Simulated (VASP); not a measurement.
Here is a VASP 6.6.1 calculation.

Contents of INCAR:

```
PREC = Accurate ; ENCUT = 520
EDIFF = 1E-6 ; ISMEAR = 0
SIGMA = 0.05 ; LREAL = False
LASPH = True ; NELM = 60
ALGO = Fast ; ISIF = 2
LWAVE = False ; LCHARG = True
GGA = CA ; LVHAR = True
KPAR = 8
```

File KPOINTS:

```
regular mesh
0
Gamma
  6 4 1
```

Contents of POSCAR:

```
AlSi2P                                  
1.0
    3.8596256218      0.0000000000      0.0000000000
    0.0000000000      5.4583349000      0.0000000000
    0.0000000000      0.0000000000     30.5595300363
  Al              P               Si            
     8     8    16
Direct
     0.0000000000000000    0.9878923495149159    0.0000904560863929
     0.5000000000000000    0.4763555587350188    0.0630896327846269
     0.0000000000000000    0.9784732224355290    0.1267803868423077
     0.5000000000000000    0.4794767792800232    0.1886612605328170
     0.0000000000000000    0.9794511137924899    0.2519921460073221
     0.5000000000000000    0.4784216991699719    0.3138463747818345
     0.0000000000000000    0.9762381891513826    0.3774837789877176
     0.5000000000000000    0.4877540658011468    0.4403979461727500
     0.0000000000000000    0.2281793844493532    0.0641798520532618
     0.5000000000000000    0.7332264087890809    0.0004662961337363
     0.0000000000000000    0.2306928329857797    0.1893444990265979
     0.5000000000000000    0.7295579958627079    0.1257489361580812
     0.0000000000000000    0.2295939244568154    0.3148891184747037
     0.5000000000000000    0.7306804741436895    0.2513088729261007
     0.0000000000000000    0.2333259738592107    0.4400089310552591
     0.5000000000000000    0.7282989877985587    0.3763873187626011
     0.0000000000000000    0.0111672299736653    0.5030972065764230
     0.5000000000000000    0.5210119370604365    0.5654040160340640
     0.0000000000000000    0.2736928449098359    0.5640640239733793
     0.5000000000000000    0.7652417172977175    0.5026753516175675
     0.0000000000000000    0.0198963353919762    0.6262672992443226
     0.5000000000000000    0.5205251369509306    0.6895451840656565
     0.0000000000000000    0.2725416809384060    0.6885004672883164
     0.5000000000000000    0.7721263080451951    0.6274343720257510
     0.0000000000000000    0.0205177802416673    0.7507117406025243
     0.5000000000000000    0.5199468373991356    0.8140013430589556
     0.0000000000000000    0.2721076137908989    0.8128482696082062
     0.5000000000000000    0.7725076719569272    0.7517599442166848
     0.0000000000000000    0.0211174404727238    0.8749149883055157
     0.5000000000000000    0.5112548348818080    0.9373022243926223
     0.0000000000000000    0.2651129116971918    0.9377193559591168
     0.5000000000000000    0.7736127587658101    0.8762594582447829
```

Potentials or basis: VASP PAW LDA potentials, release 64 (Al, P, Si).

Run with:

```sh
$ cat potpaw_LDA.64/Al/POTCAR potpaw_LDA.64/P/POTCAR potpaw_LDA.64/Si/POTCAR > POTCAR
$ mpirun -np 8 vasp_std > vasp.out
```

Q: Estimate the pressure.

A: -0.9 GPa.

Q: Predict the band gap on the k mesh.

A: 0.60 eV, indirect (least direct gap 0.64 eV).

Q: Estimate the largest force.

A: 0.015 eV/Å.

Forces on the atoms (eV/Å):
```
Al   0.000  0.001  0.000
Al   0.000  0.000 -0.004
Al   0.000  0.000  0.000
Al   0.000 -0.007 -0.008
Al   0.000 -0.006  0.005
Al   0.000 -0.002 -0.005
Al   0.000  0.001 -0.001
Al   0.000  0.004 -0.001
P    0.000  0.003  0.006
P    0.000  0.005 -0.002
P    0.000 -0.015 -0.004
P    0.000  0.008 -0.010
P    0.000  0.008  0.002
P    0.000 -0.013 -0.001
P    0.000  0.005  0.002
P    0.000  0.001 -0.008
Si   0.000  0.003  0.006
Si   0.000  0.000  0.013
Si   0.000  0.004 -0.004
Si   0.000  0.007 -0.001
Si   0.000 -0.002  0.001
Si   0.000 -0.008  0.005
Si   0.000 -0.003  0.006
Si   0.000  0.000  0.007
Si   0.000 -0.007  0.001
Si   0.000 -0.003  0.008
Si   0.000  0.000 -0.007
Si   0.000  0.000 -0.005
Si   0.000 -0.002 -0.006
Si   0.000  0.002 -0.003
Si   0.000  0.010  0.001
Si   0.000  0.006  0.007
```

Expect the measured gap to be larger: semilocal functionals such as LDA lack the derivative discontinuity.

Run time: the VASP run behind this (32 atoms in its input) took 4.2 min on 8 MPI ranks of Intel Xeon Platinum 8488C (Sapphire Rapids). The host was shared with other jobs.
